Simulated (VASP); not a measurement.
# CsNi: structure and properties in VASP, part 3 of 4

Aim: relax CsNi, then compute properties on the relaxed cell. The cell is generated by rule, not measured, and may not be a known phase. Left out of this account: 1 further run (elastic: elastic constants of a metal on too coarse a mesh).

VASP 6.6.1, plane waves and PAW; the level of theory is named at each step.

Still holding for the runs below: The k-mesh is coarse for a metal.

So far. Step 4 (Second relaxation): It ends with forces that vanish by symmetry and a pressure of 0.02 GPa. Step 5 (Density, ELF and potential (AM05)): In this run the pressure is 0.01 GPa, small enough to go on. The relaxed cell has a = 3.367, c = 5.255 Å (conventional setting).

## (6) Band structure (AM05)

Level of this step: AM05, spin-polarised from a ferromagnetic start (one magnetic atom a cell); plane waves and PAW (Cs_sv, Ni); invented cell (VASP).

Levels along the symmetry lines show where the bands peak and cross; KPOINTS_OPT computes them in the converged potential.

Input file INCAR:

```
SYSTEM = CsNi
PREC = Accurate
ENCUT = 400
EDIFF = 1E-06
NELM = 100
ISMEAR = 0
SIGMA = 0.05
LREAL = .FALSE.
ALGO = Normal
GGA = AM
NBANDS = 22
ISPIN = 2
MAGMOM = 0 1
LMAXMIX = 4
LORBIT = 11
LWAVE = .FALSE.
LCHARG = .FALSE.
```

Input file POSCAR:

```
CsNi
1.0
    3.3669874878      0.0000000000      0.0000000000
   -1.6834937439      2.9158967003      0.0000000000
    0.0000000000      0.0000000000      5.2547366301
Cs Ni
1 1
Direct
    0.0000000000      0.0000000000      0.5000000000
    0.0000000000      0.0000000000      0.0000000000
```

Input file KPOINTS:

```
Automatic mesh
0
Gamma
8 8 4
0 0 0
```

Input file KPOINTS_OPT:

```
Line mode
16
Line-mode
Reciprocal
  0.00000000   0.00000000   0.00000000 GAMMA
  0.50000000   0.00000000   0.00000000 M

  0.50000000   0.00000000   0.00000000 M
  0.33333333   0.33333333   0.00000000 K

  0.33333333   0.33333333   0.00000000 K
  0.00000000   0.00000000   0.00000000 GAMMA

  0.00000000   0.00000000   0.00000000 GAMMA
  0.00000000   0.00000000   0.50000000 A

  0.00000000   0.00000000   0.50000000 A
  0.50000000   0.00000000   0.50000000 L

  0.50000000   0.00000000   0.50000000 L
  0.33333333   0.33333333   0.50000000 H

  0.33333333   0.33333333   0.50000000 H
  0.00000000   0.00000000   0.50000000 A

  0.50000000   0.00000000   0.50000000 L
  0.50000000   0.00000000   0.00000000 M

  0.33333333   0.33333333   0.00000000 K
  0.33333333   0.33333333   0.50000000 H
```

PAW data sets: Cs_sv and Ni (PBE family, release 64).

Started as:

```bash
$ mpirun -np 1 vasp_std
```

Output:

```text
[... set-up lines as in an earlier step ...]
 entering main loop
       N       E                     dE             d eps       ncg     rms          rms(c)
DAV:   1     0.109398571804E+03    0.10940E+03   -0.66602E+03  2672   0.680E+02
DAV:   2     0.435730219847E+01   -0.10504E+03   -0.94917E+02  2894   0.178E+02
DAV:   3    -0.394994824862E+01   -0.83073E+01   -0.81260E+01  3236   0.546E+01
DAV:   4    -0.407134885607E+01   -0.12140E+00   -0.12129E+00  2996   0.644E+00
DAV:   5    -0.407374926073E+01   -0.24004E-02   -0.24003E-02  3302   0.967E-01    0.544E+00
DAV:   6    -0.489157986363E+01   -0.81783E+00   -0.47601E+00  3072   0.244E+01    0.104E+01
DAV:   7    -0.378602327925E+01    0.11056E+01   -0.20403E+00  3162   0.156E+01    0.237E+00
DAV:   8    -0.376610857498E+01    0.19915E-01   -0.26681E-01  3582   0.367E+00    0.148E+00
DAV:   9    -0.374903550699E+01    0.17073E-01   -0.67432E-02  3494   0.226E+00    0.770E-01
DAV:  10    -0.375151316936E+01   -0.24777E-02   -0.26141E-03  3560   0.339E-01    0.488E-01
DAV:  11    -0.375321572813E+01   -0.17026E-02   -0.42562E-03  3294   0.454E-01    0.207E-01
DAV:  12    -0.375336520103E+01   -0.14947E-03   -0.11705E-03  3362   0.250E-01    0.416E-02
DAV:  13    -0.375338891555E+01   -0.23715E-04   -0.79653E-05  3342   0.622E-02    0.163E-02
DAV:  14    -0.375339202031E+01   -0.31048E-05   -0.91580E-06  3256   0.217E-02    0.828E-03
DAV:  15    -0.375339199538E+01    0.24935E-07   -0.89858E-07  2350   0.828E-03
   1 F= -.37533920E+01 E0= -.37524764E+01  d E =-.183128E-02  mag=     0.0013
 Start KPOINTS_OPT (optional k-point list driver)
k-point batch [1-30\144]
       N       E                     dE             ncg
DAV:   1     0.229922431908E+04   -0.11230E+05     2656
DAV:   2    -0.898254909831E+03   -0.31975E+04     2862
DAV:   3    -0.114827561031E+04   -0.25002E+03     3268
DAV:   4    -0.115174657313E+04   -0.34710E+01     3096
DAV:   5    -0.115181902185E+04   -0.72449E-01     3274
DAV:   6    -0.115182274771E+04   -0.37259E-02     3650
DAV:   7    -0.115182279749E+04   -0.49784E-04     3362
DAV:   8    -0.115182279901E+04   -0.15194E-05     2410
DAV:   9    -0.115182279911E+04   -0.92804E-07     2196
[...]
k-point batch [121-144\144]
       N       E                     dE             ncg
DAV:   1     0.539271680894E+04   -0.13612E+05     2128
DAV:   2     0.293254479284E+04   -0.24602E+04     2434
DAV:   3     0.274649459575E+04   -0.18605E+03     2592
DAV:   4     0.274386510772E+04   -0.26295E+01     2406
DAV:   5     0.274380686054E+04   -0.58247E-01     2634
DAV:   6     0.274380368826E+04   -0.31723E-02     2930
DAV:   7     0.274380365970E+04   -0.28564E-04     2646
DAV:   8     0.274380365834E+04   -0.13556E-05     1862
DAV:   9     0.274380365829E+04   -0.55502E-07     1794
```

The job ended after 51 s (1 MPI rank of Intel Xeon 6975P-C (Granite Rapids), shared host; peak memory 0.2 GiB).

Parts of OUTCAR (step 6):

```text
   k-points           NKPTS =     30   k-points in BZ     NKDIM =     30   number of bands    NBANDS=     22

   NELECT =      19.0000    total number of electrons

 E-fermi :   4.5873

 spin component 1
 k-point     1 :       0.0000    0.0000    0.0000
  band No.  band energies     occupation
    ...
      6       2.8943      1.00000
      7       3.6980      1.00000
      8       3.6980      1.00000
      9       3.8814      1.00000
     10       3.8814      1.00000
     11       6.3610      0.00000
     12       9.0293      0.00000
     13       9.0293      0.00000
     14       9.9954      0.00000
     15      13.4069      0.00000
    ...

 k-point     2 :       0.1250    0.0000    0.0000
  band No.  band energies     occupation
    ...
      6       2.9851      1.00000
      7       3.5743      1.00000
      8       3.6779      1.00000
      9       3.8340      1.00000
     10       3.9487      1.00000
     11       7.0310      0.00000
     12       8.3731      0.00000
     13       9.4615      0.00000
     14       9.7128      0.00000
     15      13.2962      0.00000
    ...

  Total        0.0073723      0.0073723      0.0019661      0.0000000     -0.0000000      0.0000000
  in kB        0.2289554      0.2289554      0.0610600      0.0000000     -0.0000000      0.0000000
  external PRESSURE =       0.1729903 kB  Pullay stress =       0.0000000 kB

 POSITION                                       TOTAL-FORCE (eV/Angst)
 -----------------------------------------------------------------------------------
      0.00000      0.00000      2.62737         0.000000      0.000000      0.000000
      0.00000      0.00000      0.00000        -0.000000      0.000000      0.000000
 -----------------------------------------------------------------------------------
    total drift:                                0.000000     -0.000000     -0.000000

  FREE ENERGIE OF THE ION-ELECTRON SYSTEM (eV)
  ---------------------------------------------------
  free  energy   TOTEN  =        -3.7533919954 eV

  energy  without entropy=       -3.7515607105  energy(sigma->0) =       -3.75247635

[... 9 parts as in an earlier step ...]

[... 13 further parts left out ...]
```

This step gave:

* bands: 22
* pressure: 0.01730 GPa

Both spin channels agree. Electronic bands along the path, in eV, zero at the Fermi level; # counts the bands kept:

```
          point     #4     #5     #6     #7     #8    #9   #10   #11
              Γ  -1.69  -0.89  -0.89  -0.71  -0.71  1.77  4.44  4.44
0.47 of the way  -1.50  -1.30  -0.95  -0.81  -0.50  1.85  3.84  5.06
              M  -1.59  -1.49  -1.03  -0.23   0.59  1.39  1.40  2.36
0.47 of the way  -1.52  -1.21  -1.18  -0.46   1.34  1.92  2.10  2.55
              K  -1.57  -1.48  -0.79  -0.79   1.77  3.21  3.21  3.28
0.53 of the way  -1.43  -1.38  -1.01  -0.88  -0.39  2.75  3.61  3.95
              Γ  -1.69  -0.89  -0.89  -0.71  -0.71  1.77  4.44  4.44
0.53 of the way  -1.17  -0.79  -0.79  -0.70  -0.70  1.48  3.80  4.42
              A  -0.71  -0.71  -0.69  -0.69   0.48  1.04  1.57  4.41
0.53 of the way  -1.01  -0.85  -0.76  -0.45   0.42  1.36  2.58  3.72
              L  -1.17  -1.12  -0.79  -0.34  -0.23  0.33  3.41  3.96
0.53 of the way  -1.12  -1.10  -0.88  -0.37   0.11  2.28  2.58  4.19
              H  -1.08  -1.01  -1.01  -0.43   1.02  1.02  4.43  4.44
0.47 of the way  -1.04  -0.91  -0.80  -0.38   0.40  2.72  2.91  3.84
              A  -0.71  -0.71  -0.69  -0.69   0.48  1.04  1.57  4.41
      jump to L  -1.17  -1.12  -0.79  -0.34  -0.23  0.33  3.41  3.96
0.53 of the way  -1.43  -0.98  -0.93  -0.23   0.12  0.49  1.67  4.18
              M  -1.59  -1.49  -1.03  -0.23   0.59  1.39  1.40  2.36
      jump to K  -1.57  -1.48  -0.79  -0.79   1.77  3.21  3.21  3.28
0.47 of the way  -1.43  -0.97  -0.82  -0.82   1.75  1.75  2.21  4.77
              H  -1.08  -1.01  -1.01  -0.43   1.02  1.02  4.43  4.44
```

Of the projections kept (Cs, Ni), the largest for each band there; the rest of the weight can lie on other orbitals:

```
point       #4       #5       #6       #7       #8       #9      #10      #11
    Γ  Ni 0.91  Ni 0.99  Ni 0.99  Ni 1.00  Ni 1.00  Cs 0.74  Cs 0.97  Cs 0.97
    M  Ni 0.91  Ni 0.93  Ni 0.98  Ni 1.00  Cs 0.56  Ni 0.86  Ni 0.85  Ni 0.62
    K  Ni 0.94  Ni 0.92  Ni 0.99  Ni 0.99  Ni 0.87  Ni 0.77  Ni 0.77  Cs 0.51
    Γ  Ni 0.91  Ni 0.99  Ni 0.99  Ni 1.00  Ni 1.00  Cs 0.74  Cs 0.97  Cs 0.97
    A  Ni 0.99  Ni 0.99  Ni 1.00  Ni 1.00  Ni 0.83  Cs 0.71  Cs 0.72  Cs 1.00
    L  Ni 0.99  Cs 0.53  Ni 0.99  Ni 0.97  Ni 1.00  Cs 1.00  Ni 0.81  Cs 0.52
```

There is no gap at this level.

Of the bands kept, 1 crosses the Fermi level on this path.

## (7) Density of states (AM05)

A density of states needs more k-points than a total energy; ISMEAR = -5 takes tetrahedra, and LORBIT projects the states on the PAW spheres. The mesh is finer than in the run before.

INCAR: that of step 6 with these lines changed.

```diff
@@ -5,3 +5,3 @@
 NELM = 100
-ISMEAR = 0
+ISMEAR = -5
 SIGMA = 0.05
@@ -17 +17,2 @@
 LCHARG = .FALSE.
+NEDOS = 2001
```

POSCAR is that of step 6.

Input file KPOINTS:

```
Automatic mesh
0
Gamma
11 11 6
0 0 0
```

Started as:

```bash
$ mpirun -np 1 vasp_std
```

Output:

```text
[... set-up lines as in an earlier step ...]
 entering main loop
       N       E                     dE             d eps       ncg     rms          rms(c)
DAV:   1     0.111056183891E+03    0.11106E+03   -0.67204E+03  5704   0.689E+02
DAV:   2     0.440333267418E+01   -0.10665E+03   -0.96720E+02  6204   0.178E+02
DAV:   3    -0.393379393217E+01   -0.83371E+01   -0.81826E+01  6930   0.551E+01
DAV:   4    -0.405244434625E+01   -0.11865E+00   -0.11868E+00  6470   0.643E+00
DAV:   5    -0.405485744519E+01   -0.24131E-02   -0.24137E-02  6928   0.973E-01    0.542E+00
DAV:   6    -0.484285606656E+01   -0.78800E+00   -0.50001E+00  6634   0.243E+01    0.105E+01
DAV:   7    -0.375425207324E+01    0.10886E+01   -0.20046E+00  6720   0.158E+01    0.179E+00
DAV:   8    -0.372046026275E+01    0.33792E-01   -0.15603E-01  8028   0.306E+00    0.120E+00
DAV:   9    -0.371401560691E+01    0.64447E-02   -0.42486E-02  7472   0.172E+00    0.317E-01
DAV:  10    -0.371386588879E+01    0.14972E-03   -0.15007E-03  7460   0.255E-01    0.144E-01
DAV:  11    -0.371385491556E+01    0.10973E-04   -0.55549E-04  7678   0.153E-01    0.818E-02
DAV:  12    -0.371386855563E+01   -0.13640E-04   -0.17156E-04  6402   0.100E-01    0.284E-02
DAV:  13    -0.371389165318E+01   -0.23098E-04   -0.22015E-05  6828   0.361E-02    0.179E-02
DAV:  14    -0.371389214904E+01   -0.49586E-06   -0.30803E-06  6342   0.121E-02
   1 F= -.37138921E+01 E0= -.37138921E+01  d E =0.000000E+00  mag=    -0.0003
 -----------------------------------------------------------------------------
|                                                                             |
|           W    W    AA    RRRRR   N    N  II  N    N   GGGG   !!!           |
|           W    W   A  A   R    R  NN   N  II  NN   N  G    G  !!!           |
|           W    W  A    A  R    R  N N  N  II  N N  N  G       !!!           |
|           W WW W  AAAAAA  RRRRR   N  N N  II  N  N N  G  GGG   !            |
|           WW  WW  A    A  R   R   N   NN  II  N   NN  G    G                |
|           W    W  A    A  R    R  N    N  II  N    N   GGGG   !!!           |
|                                                                             |
|     Tetrahedron method does not include variations of the Fermi             |
|     occupations, so forces and stress will be inaccurate. We suggest        |
|     using a different smearing scheme ISMEAR = 1 or 2 for metals in         |
|     relaxations.                                                            |
|                                                                             |
 -----------------------------------------------------------------------------
```

The job ended after 32 s (1 MPI rank; peak memory 0.22 GiB).

Parts of OUTCAR (step 7):

```text
   k-points           NKPTS =     64   k-points in BZ     NKDIM =     64   number of bands    NBANDS=     22

   NELECT =      19.0000    total number of electrons

 E-fermi :   4.5460

 spin component 1
 k-point     1 :       0.0000    0.0000    0.0000
  band No.  band energies     occupation
    ...
      6       2.9211      1.00000
      7       3.6990      1.00000
      8       3.6990      1.00000
      9       3.8220      1.00000
     10       3.8220      1.00000
     11       6.3812      0.00000
     12       9.0452      0.00000
     13       9.0452      0.00000
     14      10.0001      0.00000
     15      13.4188      0.00000
    ...

 k-point     2 :       0.0909   -0.0000    0.0000
  band No.  band energies     occupation
    ...
      6       2.9759      1.00000
      7       3.6331      1.00000
      8       3.6881      1.00000
      9       3.7960      1.00000
     10       3.8583      1.00000
     11       6.8274      0.00000
     12       8.5416      0.00000
     13       9.4110      0.00000
     14       9.7140      0.00000
     15      13.4485      0.00000
    ...

  Total       -0.0654826     -0.0654826      0.6289526      0.0000000      0.0000000      0.0000000
  in kB       -2.0336297     -2.0336297     19.5327720      0.0000000      0.0000000      0.0000000
  external PRESSURE =       5.1551709 kB  Pullay stress =       0.0000000 kB

  FREE ENERGIE OF THE ION-ELECTRON SYSTEM (eV)
  ---------------------------------------------------
  free  energy   TOTEN  =        -3.7138921490 eV

  energy  without entropy=       -3.7138921490  energy(sigma->0) =       -3.71389215

 magnetization (x)
# of ion       s       p       d       tot
------------------------------------------
    1        0.000   0.000   0.000   0.000
    2        0.000   0.000  -0.001  -0.001
--------------------------------------------------
tot          0.000   0.000  -0.001  -0.001

[... 7 parts as in an earlier step ...]

[... 15 further parts left out ...]
```

With tetrahedra the forces and stress of a metal are not exact derivatives of the energy.

This step gave:

* SCF cycles: 14
* irreducible k-points: 64
* free energy (TOTEN): -3.714 eV
* Fermi energy: 4.546 eV
* pressure: 0.5155 GPa
* DOS at the Fermi level: 1.700 states/eV/cell

The density of states has structure finer than the step of the table below, so its rows give means over 0.5 eV, whole bins alone (the curve runs from -12.0 to 7.98 eV). Peaks (eV: height): total -11.96: 3.10, -10.55: 3.89, -0.91: 14.8, 2.46: 2.82; Ni d -0.91: 12.7; Cs p -11.96: 2.14, -11.19: 1.51, -10.55: 2.83, -10.11: 2.42, -9.39: 1.50.

States under -12.0 eV and over 8.0 eV are left out; both spin channels agree and are summed. The density of states by energy, zero at the Fermi level; means over each step; values in states/eV/cell:

```
energy (eV)   total     Ni d     Cs p
      -11.5   0.731  0.00541    0.505
      -11.0    1.51   0.0156     1.06
      -10.5    2.95   0.0492     2.16
      -10.0    1.70   0.0125     1.30
       -9.5    1.45  0.00394     1.18
       -9.0    1.00  0.00274    0.839
       -8.5   0.613  0.00178    0.533
       -8.0       0        0        0
       -7.5       0        0        0
       -7.0       0        0        0
       -6.5       0        0        0
       -6.0       0        0        0
       -5.5       0        0        0
       -5.0       0        0        0
       -4.5       0        0        0
       -4.0       0        0        0
       -3.5  0.0544   6.8e-4   7.6e-4
       -3.0   0.201  0.00917  0.00484
       -2.5   0.447   0.0705   0.0150
       -2.0    1.22    0.485   0.0237
       -1.5    4.48     3.02   0.0257
       -1.0    9.98     8.51   0.0571
       -0.5    5.20     4.50   0.0637
        0.0    1.59    0.999   0.0563
        0.5   0.959    0.398   0.0275
        1.0   0.855    0.131   0.0124
        1.5   0.857   0.0807   0.0178
        2.0    1.65    0.172   0.0413
        2.5    2.55    0.262   0.0918
        3.0    1.69    0.214   0.0734
        3.5    1.00    0.102   0.0527
        4.0    1.86    0.111   0.0911
        4.5    1.77    0.111    0.108
        5.0    1.49   0.0806   0.0770
        5.5    1.41   0.0658   0.0612
        6.0    1.50   0.0550   0.0609
        6.5    1.67   0.0597   0.0843
        7.0    1.40   0.0474   0.0646
        7.5    1.58   0.0486   0.0708
```

The finer mesh and the other smearing move the Fermi level by -0.04 eV from the 8×8×4 run, a small shift, which tests the Fermi level alone. Of the states within 0.3 eV of the Fermi level, the largest shares in the PAW spheres are Ni d 63 %. The rest lies in smaller channels or between the spheres.

(Part 3 of 4 ends here.)

[Lines on the potential files, build, host, timing and source positions are cut from VASP's logs without a mark.]

[Logs are printed without paths, hosts, clocks, repeated set-up lines and the standing remarks that a program may print on its own settings, such as how far it seeks lower states.]

[Hosts, paths, dates, database ids (printed as entryN), source tags and the programs' standing remarks are cut or masked in the printed files.]

[A measured line is paired with the nearest computed mode of its activity, which favours agreement.]

[In band tables of VASP the shares of atoms and orbitals are scaled to a sum of 1 inside the atoms' spheres.]
